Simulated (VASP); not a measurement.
# Mn in VASP: single point with PBE

Aim: the single point of Mn with PBE.

Program: VASP 6.6.1. These are calculated values, not measurements. Logs are shortened: lines on timing, memory, paths and dates and some standing lists are left out, and cuts for length are marked.

### 1 The cell of the first run

The cell holds a slab with vacuum, 2 atoms: a = 2.489 Å, b = 4.978 Å, c = 14.000 Å, α = 90.00°, β = 90.00°, γ = 120.00°.

### 2 Single point, PBE, collinear spin, antiferromagnetic start

Contents of INCAR:

```
SYSTEM = Mn
ALGO = Normal
EDIFF = 1E-6
ENCUT = 520
GGA = PE
ISIF = 2
ISMEAR = -1
ISPIN = 2
LASPH = .True.
LCHARG = .False.
LMAXMIX = 4
LORBIT = 11
LREAL = .False.
LWAVE = .False.
MAGMOM = 3.3 -3.3
NBANDS = 24
NELM = 150
PREC = Accurate
SIGMA = 0.15
```

Contents of KPOINTS:

```
k-points
0
Gamma
  20 10 1
  0 0 0
```

Contents of POSCAR:

```
Mn
1.0
    2.4892000000      0.0000000000      0.0000000000
   -2.4892000000      4.3114218000      0.0000000000
    0.0000000000      0.0000000000     14.0000000000
Mn
2
Direct
    0.0000000000      0.0000000000      0.5000000000
    0.0000000000      0.5000000000      0.5000000000
```

Potentials or basis: VASP PAW PBE potentials, release 64 (Mn_pv).

Started as:

```bash
$ cat potpaw_PBE.64/Mn_pv/POTCAR > POTCAR
$ mpirun -np 1 vasp_std > vasp.out
```

OUTCAR:

```text
SYSTEM = Mn
   EDIFF = 1E-6
   ENCUT = 520
   GGA = PE
   ISIF = 2
   ISMEAR = -1
   ISPIN = 2
   LASPH = .True.
   LORBIT = 11
   LREAL = .False.
   NELM = 150
   PREC = Accurate

 ion  position               nearest neighbor table
   1  0.000  0.000  0.500-   2 2.49   2 2.49   2 2.49   2 2.49
   2  0.000  0.500  0.500-   1 2.49   1 2.49   1 2.49   1 2.49

  LATTYP: Found a simple orthorhombic cell.
 ALAT       =     2.4892000000
 B/A-ratio  =     1.7320511811
 C/A-ratio  =     5.6242969629

  Lattice vectors:

 A1 = (   2.4892000000,   0.0000000000,   0.0000000000)
 A2 = (   0.0000000000,   4.3114218000,   0.0000000000)
 A3 = (   0.0000000000,   0.0000000000,  14.0000000000)

Analysis of symmetry for initial positions (statically):
=====================================================================
 Subroutine PRICEL returns following result:

  LATTYP: Found a hexagonal cell.
 ALAT       =     2.4892000000
 C/A-ratio  =     5.6242969629

  Lattice vectors:

 A1 = (   2.4892000000,   0.0000000000,   0.0000000000)
 A2 = (  -1.2446000000,   2.1557109000,   0.0000000000)
 A3 = (   0.0000000000,   0.0000000000,  14.0000000000)

   2 primitive cells build up your supercell.

 Routine SETGRP: Setting up the symmetry group for a
 simple orthorhombic supercell.

 Subroutine GETGRP returns: Found  8 space group operations
 (whereof  8 operations were pure point group operations)
 out of a pool of  8 trial point group operations.

The static configuration has the point symmetry D_2h.

Analysis of symmetry for dynamics (positions and initial velocities):
=====================================================================
 Subroutine PRICEL returns following result:

  LATTYP: Found a hexagonal cell.
 ALAT       =     2.4892000000
 C/A-ratio  =     5.6242969629

  Lattice vectors:

 A1 = (   2.4892000000,   0.0000000000,   0.0000000000)
 A2 = (  -1.2446000000,   2.1557109000,   0.0000000000)
 A3 = (   0.0000000000,   0.0000000000,  14.0000000000)

   2 primitive cells build up your supercell.

 Routine SETGRP: Setting up the symmetry group for a
 simple orthorhombic supercell.

 Subroutine GETGRP returns: Found  8 space group operations
 (whereof  8 operations were pure point group operations)
 out of a pool of  8 trial point group operations.

The dynamic configuration has the point symmetry D_2h.

Analysis of structural, dynamic, and magnetic symmetry:
=====================================================================
 Subroutine PRICEL returns following result:

  LATTYP: Found a hexagonal cell.
 ALAT       =     2.4892000000
 C/A-ratio  =     5.6242969629

  Lattice vectors:

 A1 = (   2.4892000000,   0.0000000000,   0.0000000000)
 A2 = (  -1.2446000000,   2.1557109000,   0.0000000000)
 A3 = (   0.0000000000,   0.0000000000,  14.0000000000)

   2 primitive cells build up your supercell.

 Routine SETGRP: Setting up the symmetry group for a
 simple orthorhombic supercell.

 Subroutine GETGRP returns: Found  8 space group operations
 (whereof  8 operations were pure point group operations)
 out of a pool of  8 trial point group operations.

The overall configuration has the point symmetry D_2h.

 Subroutine INISYM returns: Found  8 space group operations
 (whereof  8 operations are pure point group operations),
 and found     2 'primitive' translations

----------------------------------------------------------------------------------------

                                     Primitive cell

  volume of cell :      75.1239

  direct lattice vectors                    reciprocal lattice vectors
     2.489200000  0.000000000  0.000000000     0.401735497  0.231942048  0.000000000
    -1.244600000  2.155710900  0.000000000     0.000000000  0.463884095  0.000000000
     0.000000000  0.000000000 14.000000000     0.000000000  0.000000000  0.071428571

  length of vectors
     2.489200000  2.489200403 14.000000000     0.463884170  0.463884095  0.071428571

  position of ions in fractional coordinates (direct lattice)
     0.000000000  0.000000000  0.500000000

  ion indices of the primitive-cell ions
   primitive index   ion index
                 1           1

----------------------------------------------------------------------------------------

 KPOINTS: k-points

Automatic generation of k-mesh.
 Grid dimensions read from file:
 generate k-points for:   20   10    1

 Generating k-lattice:

  Cartesian coordinates                     Fractional coordinates (reciprocal lattice)
     0.020086775  0.011597102  0.000000000     0.050000000  0.000000000  0.000000000
     0.000000000  0.023194205  0.000000000     0.000000000  0.100000000  0.000000000
     0.000000000  0.000000000  0.071428571     0.000000000  0.000000000  1.000000000

  Length of vectors
     0.023194209  0.023194205  0.071428571

  Shift w.r.t. Gamma in fractional coordinates (k-lattice)
     0.000000000  0.000000000  0.000000000

 Subroutine IBZKPT returns following result:
 ===========================================

 Found     61 irreducible k-points:

 Following reciprocal coordinates:
            Coordinates               Weight
  0.000000  0.000000  0.000000      1.000000
  0.050000  0.000000  0.000000      4.000000
  0.100000  0.000000  0.000000      4.000000
  0.150000  0.000000  0.000000      4.000000
  0.200000  0.000000  0.000000      4.000000
  0.250000  0.000000  0.000000      4.000000
[... 16 lines left out ...]
 -0.400000  0.100000  0.000000      4.000000
 -0.350000  0.100000  0.000000      4.000000
 [... further k-points ...]
   k-points           NKPTS =     61   k-points in BZ     NKDIM =     61   number of bands    NBANDS=     24
   number of dos      NEDOS =    301   number of ions     NIONS =      2
   total plane-waves  NPLWV =  86400
   dimension x,y,z NGX =    20 NGY =   40 NGZ =  108
   dimension x,y,z NGXF=    40 NGYF=   80 NGZF=  216
   ions per type =               2
   NGX,Y,Z   is equivalent  to a cutoff of  13.36, 13.36, 12.82 a.u.
   NGXF,Y,Z  is equivalent  to a cutoff of  26.71, 26.71, 25.65 a.u.
 SYSTEM =  Mn
   PREC   = accura    normal or accurate (medium, high low for compatibility)
   ISTART =      0    job   : 0-new  1-cont  2-samecut
   ICHARG =      2    charge: 1-file 2-atom 10-const
   ISPIN  =      2    spin polarized calculation?
   LNONCOLLINEAR =      F non collinear calculations
   LSORBIT =      F    spin-orbit coupling
   LASPH  =      T    aspherical Exc in radial PAW
   ENCUT  =  520.0 eV  38.22 Ry    6.18 a.u.   4.63  9.26 26.03*2*pi/ulx,y,z
   NELM   =    150;   NELMIN=  2; NELMDL= -5     # of ELM steps
   EDIFF  = 0.1E-05   stopping-criterion for ELM
   LREAL  =      F    real-space projection
   EDIFFG = 0.1E-04   stopping-criterion for IOM
   NSW    =      0    number of steps for IOM
   IBRION =     -1    ionic relax: 0-MD 1-quasi-New 2-CG
   NFREE  =      0    steps in history (QN), initial steepest desc. (CG)
   ISIF   =      2    stress and relaxation
   ISYM   =      2    0-nonsym 1-usesym 2-fastsym
   POTIM  = 0.5000    time-step for ionic-motion
   TEBEG  =    0.0;   TEEND  =   0.0 temperature during run
   PSTRESS=    0.0 pullay stress
   NELECT =      26.0000    total number of electrons
   NUPDOWN=      -1.0000    fix difference up-down
   EMIN   =  10.00;   EMAX   =-10.00  energy-range for DOS
   EFERMI =   0.00;   METHOD = LEGACY
   ISMEAR =    -1;   SIGMA  =   0.15  broadening in eV -4-tet -1-fermi 0-gaus
   EFERMI_NEDOS =   21; number of points for ismear=-14 and -15
   IALGO  =     38    algorithm
   IMIX   =      4    mixing-type and parameters
     AMIX     =   0.40;   BMIX     =  1.00
     AMIX_MAG =   1.60;   BMIX_MAG =  1.00
  volume/ion in A,a.u.               =      75.12       506.96
  Fermi-wavevector in a.u.,A,eV,Ry     =   0.912284  1.723966 11.323602  0.832261
  Thomas-Fermi vector in A             =   2.036661
   LORBIT       =     11    0 simple, 1 ext, 2 COOP (PROOUT), +10 PAW based schemes
   GGA     = PE    functional components
   LHFCALC =     F    Hartree Fock is set to
   AEXX    =    0.0000 exact exchange contribution
   IVDW    =     0    specifies the selected vdW correction
   LEPSILON=     F    determine dielectric tensor
   LRPA    =     F    only Hartree local field effects (RPA)
 spin polarized calculation
  energy-cutoff  :      520.00
  volume of cell :      150.25
 maximum number of plane-waves:      4092
   NGX =  9   NGY = 19   NGZ = 53

 number of electron      25.9999971 magnetization      -0.0000000

 number of electron      25.9999971 magnetization       0.0000000

 Free energy of the ion-electron system (eV)
  ---------------------------------------------------
  ext. energy  EPLUGINS =         0.00000000
  ---------------------------------------------------
  free energy    TOTEN  =       -15.01989821 eV

  energy without entropy =      -14.78925622  energy(sigma->0) =      -14.90457721

 E-fermi :  -2.1053     XC(G=0):  -3.5078

 val. band max:       -2.1066035129   @ k =   0.3000   0.2000   0.0000
 cond. band min:      -2.0818065984   @ k =   0.5000   0.3000   0.0000
 fundamental gap:      0.0247969145
 Fermi energy:        -2.1053411953

 spin component 1

 k-point     1 :       0.0000    0.0000    0.0000
  band No.  band energies     occupation
      1     -51.9950      1.00000
      2     -51.6209      1.00000
      3     -51.2301      1.00000
      4     -48.4524      1.00000
      5     -48.2441      1.00000
      6     -48.1211      1.00000
[... 637 lines left out ...]
     23       6.6405      0.00000
     24       6.8106      0.00000

 [... further k-points ...]

 spin component 2

 k-point     1 :       0.0000    0.0000    0.0000
  band No.  band energies     occupation
      1     -51.9950      1.00000
      2     -51.6209      1.00000
      3     -51.2301      1.00000
      4     -48.4524      1.00000
      5     -48.2441      1.00000
      6     -48.1211      1.00000
[... 637 lines left out ...]
     23       6.6405      0.00000
     24       6.8106      0.00000

 [... further k-points ...]

------------------------ aborting loop because EDIFF is reached ----------------------------------------

  FORCE on cell =-STRESS in cart. coord.  units (eV):
  Direction    XX          YY          ZZ          XY          YZ          ZX
  --------------------------------------------------------------------------------------
  -------------------------------------------------------------------------------------
  Total        2.3221362     -0.2325170     -0.0106673      0.0000000      0.0000000      0.0000000
  in kB       24.7622403     -2.4794593     -0.1137516      0.0000000      0.0000000      0.0000000
  external PRESSURE =       7.3896764 kB  Pullay stress =       0.0000000 kB

 VOLUME and BASIS-vectors are now :
 -----------------------------------------------------------------------------
  energy-cutoff  :      520.00
  volume of cell :      150.25
      direct lattice vectors                 reciprocal lattice vectors
     2.489200000  0.000000000  0.000000000     0.401735497  0.231942048  0.000000000
    -2.489200000  4.311421800  0.000000000     0.000000000  0.231942048  0.000000000
     0.000000000  0.000000000 14.000000000     0.000000000  0.000000000  0.071428571

 POSITION                                       TOTAL-FORCE (eV/Angst)
 -----------------------------------------------------------------------------------
      0.00000      0.00000      7.00000        -0.000000      0.000000      0.000000
     -1.24460      2.15571      7.00000         0.000000      0.000000      0.000000
 -----------------------------------------------------------------------------------
    total drift:                                0.000000      0.000000      0.000000

  FREE ENERGIE OF THE ION-ELECTRON SYSTEM (eV)
  ---------------------------------------------------
  free  energy   TOTEN  =       -15.0198982060 eV

  energy  without entropy=      -14.7892562184  energy(sigma->0) =      -14.90457721

 total charge

# of ion       s       p       d       tot
------------------------------------------
    1        0.413   6.226   5.010  11.649
    2        0.413   6.226   5.010  11.649
--------------------------------------------------
tot          0.827  12.452  10.019  23.297

 magnetization (x)

# of ion       s       p       d       tot
------------------------------------------
    1        0.059   0.043   3.100   3.201
    2       -0.059  -0.043  -3.100  -3.201
--------------------------------------------------
tot          0.000   0.000   0.000   0.000
```

Wall time 9.5 min (1 thread of Intel Xeon Platinum 8375C at 2.90GHz (Ice Lake), shared host); peak memory 0.52 GiB.

What came out:

- Free energy: -15.0199 eV
- Band gap on the k mesh: zero (filled and empty bands overlap)
- Net moment: 0.00 μB per cell
- Site moments: Mn +3.20, -3.20 μB
- Valence electrons inside the program's atomic spheres: Mn 11.65

Caveat: there is no dipole correction, which matters where the two faces differ; the antiferromagnetic order is the one typed at the start, and another may lie lower.

The gap in the log of VASP goes by the Fermi energy; the results here count the filled bands.